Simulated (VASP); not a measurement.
# LuSe (Immm) in VASP: notebook

LuSe is run at these levels: PBEsol; tasks: single point.

All numbers are computed with VASP 6.6.1; they aren't measurements. Logs are shortened: lines on timing, memory, paths and dates and some standing lists are left out, and cuts for length are marked.

### 1 The cell of the first run

The structure is orthorhombic, space group Immm (No. 71). The conventional cell has a = 3.494 Å, b = 4.043 Å, c = 5.552 Å, α = 90.00°, β = 90.00°, γ = 90.00°. Lu (site symmetry mmm) has 6 Se at 2.67 to 2.78 Å and 2 Lu at 3.49 Å within 3.5 Å. Within 3.5 Å of Se (site symmetry mmm) lie 6 Lu at 2.67 to 2.78 Å and 2 Se at 3.49 Å.

### 2 Single point, PBEsol

Contents of INCAR:

```
ALGO = Normal
EDIFF = 1E-7
ENCUT = 520
GGA = PS
ISIF = 2
ISMEAR = 0
LASPH = True
LCHARG = True
LELF = True
LREAL = False
LVHAR = True
LWAVE = False
NBANDS = 22
NELM = 80
PREC = Accurate
SIGMA = 0.15
```

Contents of KPOINTS:

```
k-points
0
Gamma
  14 14 14
```

Contents of POSCAR:

```
LuSe
1.0
   -0.1943043578      2.6647454779      2.7757765395
    2.6647454779     -0.1943043578      2.7757765395
    2.4704411202      2.4704411202      0.0000000000
Lu Se
1 1
Direct
    0.5000000000      0.5000000000      0.5000000000
    0.0000000000      0.0000000000      0.0000000000
```

Potentials or basis: VASP PAW PBE potentials, release 64 (Lu, Se).

Started as:

```
$ cat potpaw_PBE.64/Lu/POTCAR potpaw_PBE.64/Se/POTCAR > POTCAR
$ mpirun -np 1 vasp_std > vasp.out
```

OUTCAR:

```text
EDIFF = 1E-7
   ENCUT = 520
   GGA = PS
   ISIF = 2
   ISMEAR = 0
   LASPH = True
   LREAL = False
   NELM = 80
   PREC = Accurate

 ion  position               nearest neighbor table
   1  0.500  0.500  0.500-   2 2.67   2 2.67   2 2.67   2 2.67   2 2.78   2 2.78
   2  0.000  0.000  0.000-   1 2.67   1 2.67   1 2.67   1 2.67   1 2.78   1 2.78

  LATTYP: Found a body centered orthorhombic cell.
 ALAT       =     3.4937313372
 B/A-ratio  =     1.1573033708
 C/A-ratio  =     1.5890040026

  Lattice vectors:

 A1 = (   0.1943043578,  -2.6647454779,  -2.7757765395)
 A2 = (  -0.1943043577,   2.6647454780,  -2.7757765395)
 A3 = (   2.6647454779,  -0.1943043578,   2.7757765395)

Analysis of symmetry for initial positions (statically):
=====================================================================
 Subroutine PRICEL returns:
 Original cell was already a primitive cell.

 Routine SETGRP: Setting up the symmetry group for a
 body centered orthorhombic supercell.

 Subroutine GETGRP returns: Found  8 space group operations
 (whereof  8 operations were pure point group operations)
 out of a pool of  8 trial point group operations.

The static configuration has the point symmetry D_2h.

Analysis of symmetry for dynamics (positions and initial velocities):
=====================================================================
 Subroutine PRICEL returns:
 Original cell was already a primitive cell.

 Routine SETGRP: Setting up the symmetry group for a
 body centered orthorhombic supercell.

 Subroutine GETGRP returns: Found  8 space group operations
 (whereof  8 operations were pure point group operations)
 out of a pool of  8 trial point group operations.

The dynamic configuration has the point symmetry D_2h.

 Subroutine INISYM returns: Found  8 space group operations
 (whereof  8 operations are pure point group operations),
 and found     1 'primitive' translations

----------------------------------------------------------------------------------------

                                     Primitive cell

  volume of cell :      39.2113

  direct lattice vectors                    reciprocal lattice vectors
    -0.194304358  2.664745478  2.775776539    -0.174883275  0.174883275  0.180129774
     2.664745478 -0.194304358  2.775776539     0.174883275 -0.174883275  0.180129774
     2.470441120  2.470441120  0.000000000     0.202393004  0.202393004 -0.180129774

  length of vectors
     3.852733840  3.852733840  3.493731337     0.305965775  0.305965775  0.338190171

  position of ions in fractional coordinates (direct lattice)
     0.500000000  0.500000000  0.500000000
     0.000000000  0.000000000  0.000000000

  ion indices of the primitive-cell ions
   primitive index   ion index
                 1           1
                 2           2

----------------------------------------------------------------------------------------

 KPOINTS: k-points

Automatic generation of k-mesh.
 Grid dimensions read from file:
 generate k-points for:   14   14   14

 Generating k-lattice:

  Cartesian coordinates                     Fractional coordinates (reciprocal lattice)
    -0.012491663  0.012491663  0.012866412     0.071428571  0.000000000  0.000000000
     0.012491663 -0.012491663  0.012866412     0.000000000  0.071428571  0.000000000
     0.014456643  0.014456643 -0.012866412     0.000000000  0.000000000  0.071428571

  Length of vectors
     0.021854698  0.021854698  0.024156441

  Shift w.r.t. Gamma in fractional coordinates (k-lattice)
     0.000000000  0.000000000  0.000000000

 Subroutine IBZKPT returns following result:
 ===========================================

 Found    428 irreducible k-points:

 Following reciprocal coordinates:
            Coordinates               Weight
  0.000000  0.000000  0.000000      1.000000
  0.071429  0.000000  0.000000      4.000000
  0.142857  0.000000  0.000000      4.000000
  0.214286  0.000000  0.000000      4.000000
  0.285714  0.000000  0.000000      4.000000
  0.357143  0.000000  0.000000      4.000000
[... 16 lines left out ...]
  0.214286  0.142857  0.000000      4.000000
  0.285714  0.142857  0.000000      4.000000
 [... further k-points ...]
   k-points           NKPTS =    428   k-points in BZ     NKDIM =    428   number of bands    NBANDS=     22
   number of dos      NEDOS =    301   number of ions     NIONS =      2
   total plane-waves  NPLWV =  25200
   dimension x,y,z NGX =    30 NGY =   30 NGZ =   28
   dimension x,y,z NGXF=    60 NGYF=   60 NGZF=   56
   ions per type =               1   1
   NGX,Y,Z   is equivalent  to a cutoff of  12.95, 12.95, 13.32 a.u.
   NGXF,Y,Z  is equivalent  to a cutoff of  25.89, 25.89, 26.65 a.u.
 SYSTEM =  unknown system
   PREC   = accura    normal or accurate (medium, high low for compatibility)
   ISTART =      0    job   : 0-new  1-cont  2-samecut
   ICHARG =      2    charge: 1-file 2-atom 10-const
   ISPIN  =      1    spin polarized calculation?
   LNONCOLLINEAR =      F non collinear calculations
   LSORBIT =      F    spin-orbit coupling
   LASPH  =      T    aspherical Exc in radial PAW
   ENCUT  =  520.0 eV  38.22 Ry    6.18 a.u.   7.16  7.16  6.50*2*pi/ulx,y,z
   NELM   =     80;   NELMIN=  2; NELMDL= -5     # of ELM steps
   EDIFF  = 0.1E-06   stopping-criterion for ELM
   LREAL  =      F    real-space projection
   EDIFFG = 0.1E-05   stopping-criterion for IOM
   NSW    =      0    number of steps for IOM
   IBRION =     -1    ionic relax: 0-MD 1-quasi-New 2-CG
   NFREE  =      0    steps in history (QN), initial steepest desc. (CG)
   ISIF   =      2    stress and relaxation
   ISYM   =      2    0-nonsym 1-usesym 2-fastsym
   POTIM  = 0.5000    time-step for ionic-motion
   TEBEG  =    0.0;   TEEND  =   0.0 temperature during run
   PSTRESS=    0.0 pullay stress
   NELECT =      31.0000    total number of electrons
   NUPDOWN=      -1.0000    fix difference up-down
   EMIN   =  10.00;   EMAX   =-10.00  energy-range for DOS
   EFERMI =   0.00;   METHOD = LEGACY
   ISMEAR =     0;   SIGMA  =   0.15  broadening in eV -4-tet -1-fermi 0-gaus
   EFERMI_NEDOS =   21; number of points for ismear=-14 and -15
   IALGO  =     38    algorithm
   IMIX   =      4    mixing-type and parameters
     AMIX     =   0.40;   BMIX     =  1.00
     AMIX_MAG =   1.60;   BMIX_MAG =  1.00
  volume/ion in A,a.u.               =      19.61       132.31
  Fermi-wavevector in a.u.,A,eV,Ry     =   1.513765  2.860601 31.177543  2.291485
  Thomas-Fermi vector in A             =   2.623513
   LORBIT       =      0    0 simple, 1 ext, 2 COOP (PROOUT), +10 PAW based schemes
   GGA     = PS    functional components
   LHFCALC =     F    Hartree Fock is set to
   AEXX    =    0.0000 exact exchange contribution
   IVDW    =     0    specifies the selected vdW correction
   LEPSILON=     F    determine dielectric tensor
   LRPA    =     F    only Hartree local field effects (RPA)
 non-spin polarized calculation
 Gauss-broadening in eV      SIGMA  =   0.15
  energy-cutoff  :      520.00
  volume of cell :       39.21
 maximum number of plane-waves:      1079
 NGX is ok and might be reduce to    30
   NGX = 15   NGY = 15   NGZ = 13

 number of electron      31.0000008 magnetization

 Free energy of the ion-electron system (eV)
  ---------------------------------------------------
  ext. energy  EPLUGINS =         0.00000000
  ---------------------------------------------------
  free energy    TOTEN  =       -11.82793877 eV

  energy without entropy =      -11.81924530  energy(sigma->0) =      -11.82359203

 E-fermi :   6.3173     XC(G=0): -11.7667

 val. band max:        6.3099317042   @ k =  -0.0714   0.1429   0.4286
 cond. band min:       6.3197153112   @ k =  -0.0000  -0.0000   0.2143
 fundamental gap:      0.0097836070
 Fermi energy:         6.3173051433

 k-point     1 :       0.0000    0.0000    0.0000
  band No.  band energies     occupation
      1     -50.6352      2.00000
      2     -21.3922      2.00000
      3     -21.3237      2.00000
      4     -21.2381      2.00000
      5      -9.8512      2.00000
      6       0.3271      2.00000
[... 14 lines left out ...]
     21       8.2220      0.00000
     22      13.2743      0.00000

 k-point     2 :       0.0714    0.0000    0.0000
  band No.  band energies     occupation
      1     -50.6349      2.00000
      2     -21.4016      2.00000
      3     -21.3287      2.00000
      4     -21.2388      2.00000
      5      -9.7873      2.00000
      6       0.3129      2.00000
[... 14 lines left out ...]
     21       8.4556      0.00000
     22      13.4612      0.00000

 k-point     3 :       0.1429    0.0000    0.0000
  band No.  band energies     occupation
      1     -50.6340      2.00000
      2     -21.4325      2.00000
      3     -21.3377      2.00000
      4     -21.2409      2.00000
      5      -9.6033      2.00000
      6       0.2400      2.00000
[... 14 lines left out ...]
     21       9.1544      0.00000
     22      13.9602      0.00000

 k-point     4 :       0.2143    0.0000    0.0000
  band No.  band energies     occupation
      1     -50.6327      2.00000
      2     -21.4824      2.00000
      3     -21.3445      2.00000
      4     -21.2439      2.00000
      5      -9.3227      2.00000
      6      -0.0000      2.00000
[... 14 lines left out ...]
     21      10.1416      0.00000
     22      14.3666      0.00000

 k-point     5 :       0.2857    0.0000    0.0000
  band No.  band energies     occupation
      1     -50.6312      2.00000
      2     -21.5397      2.00000
      3     -21.3491      2.00000
      4     -21.2472      2.00000
      5      -8.9853      2.00000
      6      -0.5624      2.00000
[... 14 lines left out ...]
     21      10.9249      0.00000
     22      14.1180      0.00000

 k-point     6 :       0.3571    0.0000    0.0000
  band No.  band energies     occupation
      1     -50.6299      2.00000
      2     -21.5912      2.00000
      3     -21.3521      2.00000
      4     -21.2502      2.00000
      5      -8.6499      2.00000
      6      -1.2098      2.00000
[... 14 lines left out ...]
     21      12.0071      0.00000
     22      13.9328      0.00000

 k-point     7 :       0.4286    0.0000    0.0000
  band No.  band energies     occupation
      1     -50.6290      2.00000
      2     -21.6266      2.00000
      3     -21.3539      2.00000
      4     -21.2522      2.00000
      5      -8.3940      2.00000
      6      -1.6801      2.00000
[... 324 lines left out ...]
      6       0.1603      2.00000
[... 14 lines left out ...]
     21       9.9451      0.00000
     22      14.2030      0.00000

 k-point    21 :      -0.0714    0.0714    0.0000
  band No.  band energies     occupation
      1     -50.6344      2.00000
      2     -21.4215      2.00000
      3     -21.3330      2.00000
      4     -21.2382      2.00000
      5      -9.6772      2.00000
      6       0.2741      2.00000
[... 14 lines left out ...]
     21       9.0463      0.00000
     22      13.6997      0.00000

 k-point    22 :       0.1429    0.1429    0.0000
  band No.  band energies     occupation
      1     -50.6333      2.00000
      2     -21.4100      2.00000
      3     -21.3711      2.00000
      4     -21.2495      2.00000
      5      -9.5719      2.00000
      6       0.2507      2.00000
[... 14 lines left out ...]
     21       9.8181      0.00000
     22      14.3968      0.00000

 k-point    23 :       0.2143    0.1429    0.0000
  band No.  band energies     occupation
      1     -50.6322      2.00000
      2     -21.4406      2.00000
      3     -21.3795      2.00000
      4     -21.2548      2.00000
      5      -9.4012      2.00000
      6       0.1079      2.00000
[... 14 lines left out ...]
     21      10.9420      0.00000
     22      14.7804      0.00000

 k-point    24 :       0.2857    0.1429    0.0000
  band No.  band energies     occupation
      1     -50.6309      2.00000
      2     -21.4934      2.00000
      3     -21.3785      2.00000
      4     -21.2594      2.00000
      5      -9.1546      2.00000
      6      -0.2321      2.00000
[... 14 lines left out ...]
     21      11.9140      0.00000
     22      14.1604      0.00000

 [... further k-points ...]
[... 5 lines left out ...]
  --------------------------------------------------------------------------------------
  -------------------------------------------------------------------------------------
  Total        3.8157626      3.8157626      0.4416884      0.7836309     -0.0000000     -0.0000000
  in kB      155.9125935    155.9125935     18.0474495     32.0192668     -0.0000000     -0.0000000
  external PRESSURE =     109.9575455 kB  Pullay stress =       0.0000000 kB

 VOLUME and BASIS-vectors are now :
 -----------------------------------------------------------------------------
  energy-cutoff  :      520.00
  volume of cell :       39.21
      direct lattice vectors                 reciprocal lattice vectors
    -0.194304358  2.664745478  2.775776539    -0.174883275  0.174883275  0.180129774
     2.664745478 -0.194304358  2.775776539     0.174883275 -0.174883275  0.180129774
     2.470441120  2.470441120  0.000000000     0.202393004  0.202393004 -0.180129774

 POSITION                                       TOTAL-FORCE (eV/Angst)
 -----------------------------------------------------------------------------------
      2.47044      2.47044      2.77578         0.000000     -0.000000      0.000000
      0.00000      0.00000      0.00000         0.000000      0.000000      0.000000
 -----------------------------------------------------------------------------------
    total drift:                                0.000000     -0.000000      0.000000

  FREE ENERGIE OF THE ION-ELECTRON SYSTEM (eV)
  ---------------------------------------------------
  free  energy   TOTEN  =       -11.8279387690 eV

  energy  without entropy=      -11.8192452971  energy(sigma->0) =      -11.82359203
```

Wall time 8.4 min (1 thread of Intel Xeon 6975P-C, shared host); peak memory 0.5 GiB.

What came out:

```yaml
Free_energy: -11.8279 eV
Pressure: 11.0 GPa
```

Stress tensor (GPa, compression positive):
```
15.59  3.20  0.00
 3.20 15.59  0.00
 0.00  0.00  1.80
```

Caveat: the PAW data sets were made with another functional, which shifts forces and pressure a little; spin-orbit coupling is left out, which moves the levels of the heavy elements.

### 3 Single point, PBEsol

This run uses another cell than the first one, of 19.66 Å³/atom, 1.003 times its volume.

Contents of INCAR:

```
SYSTEM = LuSe
PREC     = Accurate       ! precision mode
ENCUT    = 520            ! plane-wave cutoff, eV
EDIFF    = 1E-6           ! SCF threshold, eV
ISMEAR   = 0              ! smearing method
SIGMA    = 0.15           ! smearing width, eV
LREAL    = .FALSE.        ! projectors in reciprocal space
LASPH    = .TRUE.         ! aspherical terms in the spheres
NELM     = 60             ! most SCF steps
ALGO     = Normal         ! electronic algorithm
ISIF     = 2              ! what is computed and relaxed
LWAVE    = .FALSE.        ! write WAVECAR
LCHARG   = .TRUE.         ! write CHGCAR
GGA      = PS             ! functional
LELF     = .TRUE.         ! ELF
LVHAR    = .TRUE.       
NBANDS   = 22             ! bands
```

Contents of KPOINTS:

```
Automatic mesh
0
G
  14 14 14
  0 0 0
```

Contents of POSCAR:

```
LuSe
1.0
   -0.1294899756      2.6647454779      2.7757765395
    2.6647454779     -0.1294899756      2.7757765395
    2.5352555024      2.5352555024      0.0000000000
Lu Se
1 1
Direct
    0.5000000000      0.5000000000      0.5000000000
    0.0000000000      0.0000000000      0.0000000000
```

Potentials or basis: VASP PAW PBE potentials, release 64 (Lu, Se).

Started as:

```
$ cat potpaw_PBE.64/Lu/POTCAR potpaw_PBE.64/Se/POTCAR > POTCAR
$ mpirun -np 1 vasp_std > vasp.out
```

Wall time 6.7 min (1 thread of Intel Xeon 6975P-C, shared host); peak memory 0.5 GiB.

The run converged. Its results:

```yaml
Free_energy: -11.8678 eV
Pressure: 10.5 GPa
```

Stress tensor (GPa, compression positive):
```
14.85  1.68  0.00
 1.68 14.85  0.00
 0.00  0.00  1.91
```

Levels at points of the mesh, in eV from the Fermi level:
| k point | band 13 | band 14 | band 15 | band 16 | band 17 | band 18 |
| --- | --- | --- | --- | --- | --- | --- |
| (0.00, 0.00, 0.00) | -2.89 | -2.80 | -2.26 | -0.73 | -0.70 | 0.35 |
| (0.50, 0.00, 0.00) | -5.75 | -5.38 | -4.76 | 2.06 | 2.11 | 3.26 |
| (0.50, 0.50, 0.00) | -5.77 | -4.12 | -3.23 | -2.70 | 1.85 | 2.21 |
| (0.00, 0.00, 0.50) | -5.76 | -5.75 | -5.35 | 1.74 | 2.65 | 2.75 |
| (0.50, 0.00, 0.50) | -5.76 | -3.93 | -3.92 | -2.68 | 1.48 | 2.14 |

Caveat: the PAW data sets were made with another functional, which shifts forces and pressure a little; spin-orbit coupling is left out, which moves the levels of the heavy elements.

### 4 Single point, PBEsol

This run uses another cell than the first one, of 21.33 Å³/atom, 1.088 times its volume.

Contents of INCAR:

```
SYSTEM = LuSe
PREC = Accurate
ENCUT = 520
EDIFF = 1E-7
ISMEAR = 0
SIGMA = 0.15
LREAL = .False.
LASPH = .True.
NELM = 60
ALGO = Normal
ISIF = 2
LWAVE = .False.
LCHARG = .True.
GGA = PS
LELF = .True.
LVHAR = .True.
NBANDS = 22
```

Contents of KPOINTS:

```
Automatic mesh
0
Gamma
  14 14 14
  0 0 0
```

Contents of POSCAR:

```
LuSe
1.0
   -0.1457282684      2.7757765401      2.7757765401
    2.7757765401     -0.1457282684      2.7757765401
    2.6300482717      2.6300482717      0.0000000000
Lu Se
1 1
Direct
    0.5000000000      0.5000000000      0.5000000000
    0.0000000000      0.0000000000      0.0000000000
```

Started as:

```
$ cat potpaw_PBE.64/Lu/POTCAR potpaw_PBE.64/Se/POTCAR > POTCAR
$ mpirun -np 1 vasp_std > vasp.out
```

It took 7.7 min on 1 thread of Intel Xeon 6975P-C, shared host; peak memory 0.53 GiB.

The run converged. Its results:

| Item | Value |
| --- | --- |
| Free energy | -12.0180 eV |
| Pressure | 0.9 GPa |

Stress tensor (GPa, compression positive):
```
1.05 1.55 0.00
1.55 1.05 0.00
0.00 0.00 0.46
```

Levels at points of the mesh, in eV from the Fermi level:
```tsv
k point	band 13	band 14	band 15	band 16	band 17	band 18
(0.00, 0.00, 0.00)	-3.08	-2.86	-2.48	-0.72	-0.54	0.42
(0.50, 0.00, 0.00)	-5.94	-5.12	-4.58	1.81	1.90	2.97
(0.50, 0.50, 0.00)	-5.94	-4.37	-3.46	-2.43	1.30	2.15
(0.00, 0.00, 0.50)	-5.93	-5.53	-5.14	1.52	2.43	2.62
(0.50, 0.00, 0.50)	-5.92	-3.96	-3.94	-2.39	1.08	1.95
```

Caveat: the PAW data sets were made with another functional, which shifts forces and pressure a little; spin-orbit coupling is left out, which moves the levels of the heavy elements.

### 5 Summary

```tsv
cell	gap on the mesh (eV)	pressure (GPa)
a = 3.853, b = 3.853, c = 3.494 Å, angles 63.0, 63.0, 63.3°, 2 atoms	none	11.0
a = 3.850, b = 3.850, c = 3.585 Å, angles 62.2, 62.2, 61.8°, 2 atoms	none	10.5
a = 3.928, b = 3.928, c = 3.719 Å, angles 61.7, 61.7, 63.5°, 2 atoms	none	0.9
```

Alike in all rows: task single point; level PBEsol; potentials or basis VASP PAW PBE potentials, release 64 (Lu, Se); no spin polarisation; k mesh 14 × 14 × 14; cutoff (eV) 520; smearing gaussian 0.15 eV.

Caveats: the PAW data sets were made with another functional, which shifts forces and pressure a little; spin-orbit coupling is left out, which moves the levels of the heavy elements.

Total energies depend on the potentials used, so only differences within one code and one set of settings carry meaning.
